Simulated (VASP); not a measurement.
These are PBE GGA + U (Dudarev), VASP's PBE PAW potentials (set 64) (plane waves; VASP 6.6.1) values and carry that method's errors.

VASP input:

**INCAR**
```
! general
SYSTEM    =  VO2
PREC      =  Accurate
ENCUT     =  400   ! plane-wave cut-off (eV)
LREAL     =  F   ! projection in real space or not
LASPH     =  T

! electronic loop
EDIFF     =  1E-6   ! SCF stop (eV)
NELM      =  100   ! most electronic steps
ALGO      =  Normal   ! blocked Davidson
LMAXMIX   =  4   ! l cut-off of mixed one-centre charges

! smearing
ISMEAR    =  0   ! Gaussian
SIGMA     =  0.1   ! width (eV)

! functional
GGA       =  PE   ! PBE

! spin
ISPIN     =  2   ! spin-polarised

! DFT+U
LDAU      =  T
LDAUTYPE  =  2
LDAUL     =  2 -1
LDAUU     =  3.0 0
LDAUJ     =  0 0

! ions
ISIF      =  2   ! forces and stress, cell fixed

! output
LWAVE     =  F
LCHARG    =  F
LORBIT    =  11   ! lm-projected
```

File POSCAR:
```
VO2
1
    4.5090030000     0.0000000000     0.0000000000
    0.0000000000     4.5090030000     0.0000000000
    0.0000000000     0.0000000000     3.0456680000
V O
2 4
Direct
  0.0000000000   0.0000000000   0.0000000000
  0.5000000000   0.5000000000   0.5000000000
  0.2996400000   0.2996400000   0.0000000000
  0.7003600000   0.7003600000   0.0000000000
  0.2003600000   0.7996400000   0.5000000000
  0.7996400000   0.2003600000   0.5000000000
```

**KPOINTS**
```
kpoints
0
gamma
 5 5 8
0 0 0
```

POTCAR, in this order: V_sv O (PBE.64 set). Program: vasp_std. The INCAR's line for the spin-polarised start is left out here.

Output

### OSZICAR
```
       N       E                     dE             d eps       ncg     rms          rms(c)
DAV:   1     0.559266749156E+03    0.55927E+03   -0.24713E+04  3936   0.142E+03
DAV:   2    -0.157880574453E+02   -0.57505E+03   -0.55189E+03  4560   0.468E+02
DAV:   3    -0.630448151806E+02   -0.47257E+02   -0.46800E+02  4600   0.139E+02
DAV:   4    -0.639129008091E+02   -0.86809E+00   -0.86582E+00  4448   0.191E+01
DAV:   5    -0.639242821754E+02   -0.11381E-01   -0.11377E-01  4440   0.229E+00    0.436E+01
DAV:   6    -0.494803377462E+02    0.14444E+02   -0.12394E+02  4456   0.846E+01    0.250E+01
DAV:   7    -0.483592994779E+02    0.11210E+01   -0.52638E+01  4712   0.629E+01    0.186E+01
DAV:   8    -0.471358770105E+02    0.12234E+01   -0.42074E+00  4736   0.177E+01    0.794E+00
DAV:   9    -0.469674778553E+02    0.16840E+00   -0.19298E+00  4824   0.108E+01    0.234E+00
DAV:  10    -0.470103757787E+02   -0.42898E-01   -0.17646E-01  4688   0.371E+00    0.136E+00
DAV:  11    -0.470213768856E+02   -0.11001E-01   -0.20952E-02  4576   0.114E+00    0.367E-01
DAV:  12    -0.470234054181E+02   -0.20285E-02   -0.24612E-03  4752   0.335E-01    0.174E-01
DAV:  13    -0.470233832807E+02    0.22137E-04   -0.43408E-04  4256   0.216E-01    0.727E-02
DAV:  14    -0.470234326155E+02   -0.49335E-04   -0.87931E-05  4504   0.810E-02    0.258E-02
DAV:  15    -0.470234337237E+02   -0.11082E-05   -0.16717E-05  4448   0.306E-02    0.130E-02
DAV:  16    -0.470234349462E+02   -0.12225E-05   -0.26285E-06  3480   0.132E-02    0.533E-03
DAV:  17    -0.470234349294E+02    0.16789E-07   -0.83209E-07  2184   0.779E-03
   1 F= -.47023435E+02 E0= -.47023435E+02  d E =-.313837E-13  mag=     2.0000
```

OUTCAR:
```
------------------------ aborting loop because EDIFF is reached ----------------------------------------
  FORCE on cell =-STRESS in cart. coord.  units (eV):
  Direction    XX          YY          ZZ          XY          YZ          ZX
  --------------------------------------------------------------------------------------
  Total       -3.0400767     -3.0400767     -3.3311558      0.0000000      0.0000000      0.0000000
  in kB      -78.6595614    -78.6595614    -86.1909991      0.0000000      0.0000000      0.0000000
  external PRESSURE =     -81.1700406 kB  Pullay stress =       0.0000000 kB
  volume of cell :       61.92
      direct lattice vectors                 reciprocal lattice vectors
     4.509003000  0.000000000  0.000000000     0.221778517  0.000000000  0.000000000
     0.000000000  4.509003000  0.000000000     0.000000000  0.221778517  0.000000000
     0.000000000  0.000000000  3.045668000     0.000000000  0.000000000  0.328335196
  FREE ENERGIE OF THE ION-ELECTRON SYSTEM (eV)
  ---------------------------------------------------
  free  energy   TOTEN  =       -47.0234349294 eV

  energy  without entropy=      -47.0234349294  energy(sigma->0) =      -47.02343493

 total charge

# of ion       s       p       d       tot
------------------------------------------
    1        2.276   6.313   2.727  11.315
    2        2.276   6.313   2.727  11.315
    3        1.594   3.495   0.000   5.089
    4        1.594   3.495   0.000   5.089
    5        1.594   3.495   0.000   5.089
    6        1.594   3.495   0.000   5.089
--------------------------------------------------
tot         10.929  26.605   5.454  42.987

 magnetization (x)

# of ion       s       p       d       tot
------------------------------------------
    1        0.014   0.013   1.048   1.075
    2        0.014   0.013   1.048   1.075
    3       -0.002  -0.050   0.000  -0.052
    4       -0.002  -0.050   0.000  -0.052
    5       -0.002  -0.050   0.000  -0.052
    6       -0.002  -0.050   0.000  -0.052
--------------------------------------------------
tot          0.021  -0.175   2.096   1.942
```
(Selected blocks of OUTCAR.)

OUTCAR:
```
 val. band max:        4.7811612509   @ k =   0.0000   0.0000   0.0000

 cond. band min:       5.8257315972   @ k =   0.4000   0.0000   0.3750


 Fermi energy:         5.3319179008

 spin component 1

 k-point     1 :       0.0000    0.0000    0.0000
  band No.  band energies     occupation
      1     -60.7787      1.00000
      2     -60.7710      1.00000
      3     -34.7818      1.00000
      4     -34.7818      1.00000
      5     -34.4302      1.00000
      6     -34.4097      1.00000
      7     -34.4004      1.00000
      8     -34.4004      1.00000
      9     -13.7688      1.00000
     10     -12.3289      1.00000
     11     -11.8742      1.00000
     12     -11.8742      1.00000
     13      -1.8126      1.00000
     14      -1.1952      1.00000
     15      -0.2984      1.00000
     16       0.8797      1.00000
     17       0.8797      1.00000
     18       1.9719      1.00000
     19       1.9719      1.00000
     20       2.1584      1.00000
     21       3.4727      1.00000
     22       3.8403      1.00000
     23       3.8746      1.00000
     24       4.2561      1.00000
     25       4.2561      1.00000
     26       4.7812      1.00000
     27       5.9458      0.00000
     28       6.0673      0.00000
     29       6.0673      0.00000
     30       7.1464      0.00000
     31       8.0764      0.00000
     32       9.9641      0.00000

 k-point     2 :       0.2000    0.0000    0.0000
  band No.  band energies     occupation
      1     -60.7779      1.00000
      2     -60.7715      1.00000
      3     -34.7808      1.00000
      4     -34.7806      1.00000
      5     -34.4281      1.00000
      6     -34.4116      1.00000
      7     -34.4017      1.00000
      8     -34.4014      1.00000
      9     -13.6256      1.00000
     10     -12.3674      1.00000
     11     -12.0079      1.00000
     12     -11.9092      1.00000
     13      -1.5334      1.00000
     14      -1.0420      1.00000
...
```

At this cut-off the stress carries a Pulay error, which pulls relaxed volumes low. The run has a spin-polarised start. Other spin orders were not tried in this run.

The structure is the rutile phase (P4_2/mnm) of VO2, from a computed database's entry. Real rutile VO2 is the high-temperature, metallic phase without magnetic order, so the gap between the band edges above belongs to this ferromagnetic DFT+U state and not to the material. The cell was not relaxed at this level. The run is one of a series of settings (LDAU = .TRUE., LDAUJ = 0 0, LDAUL = 2 -1, LDAUTYPE = 2, LDAUU = 3.0 0 against the base run), some of them coarse on purpose.
